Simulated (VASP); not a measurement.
VASP runs on YGe (space group P6/mmm) share one base input (PBE GGA, plane waves, VASP's PBE PAW potentials (set 64)) and change the settings named in each case.

POSCAR:
```
YGe
6.9512310
  1.0000000000   0.0000000000   0.0000000000
 -0.5000000719   0.8660254565   0.0000000000
  0.0000000000   0.0000000000   0.8069141998
Y Ge
3 3
Cartesian
  0.5000000000   0.0000000000   0.0000000000
  0.2499999640   0.4330127282   0.0000000000
 -0.2500000360   0.4330127282   0.0000000000
  0.0000000000   0.0000000000   0.0000000000
 -0.0000005480   0.5773505930   0.4034570999
  0.5000004760   0.2886748635   0.4034570999
```

File KPOINTS:
```
Automatic mesh
0
Gamma
 2 2 3
0 0 0
```

**INCAR**
```
SYSTEM  =  YGe
PREC  =  Accurate; ENCUT  =  300; LREAL  =  .FALSE.
LASPH  =  .TRUE.
EDIFF  =  1E-6; NELM  =  100; ALGO  =  Normal
LMAXMIX  =  4
ISMEAR  =  -1; SIGMA  =  0.1
GGA  =  PE
ISIF  =  2
LWAVE  =  .FALSE.; LCHARG  =  .FALSE.
```

POTCAR, in this order: Y_sv Ge_d (PBE.64 set). Program: vasp_std.

```tsv
change	E(σ→0) (eV/atom)	pressure (GPa)	−TS (eV)
base run	-5.1921	-8.58	-0.2869
GGA removed, POTCAR Y_sv Ge_d (LDA.64 set)	-5.5915	(withheld)	(withheld)
GGA_COMPAT = .FALSE., LNONCOLLINEAR = .TRUE., LSORBIT = .TRUE., MAGMOM = 0.0 0.0 0.0 0.0 0.0 0.0 0.0 0.0 0.0 0.0 0.0 0.0 0.0 0.0 0.0 0.0 0.0 0.0, program vasp_ncl	-5.2215	-8.59	-0.2866
KPOINTS 4×4×4 Γ-centred mesh	-5.2051	-8.66	-0.2577
```

Task: Some entries are withheld; supply them.

Result: 
- GGA removed, POTCAR Y_sv Ge_d (LDA.64 set), pressure (GPa): -10.70
- GGA removed, POTCAR Y_sv Ge_d (LDA.64 set), −TS (eV): -0.2887

Energies of different potentials or functionals have different zeros.  At 300 eV the pressure can carry a Pulay error. The 2×2×3 mesh is coarse: −TS moves far more on going to 4×4×4 than between PBE and LDA, so its small change with the functional holds for this mesh only.

Left out are runs that ran out of time, are held back, or changed the cell or the kind of run, fixed moments of cells without a moment, rows past the twelfth, gaps on odd meshes, pressures of charged cells and columns that move by less than the noise.

The structure was generated: YGe was put into an ordered model structure, which need not be its known phase. The cell was not relaxed at this level, its lattice was scaled by up to 2.5 %.
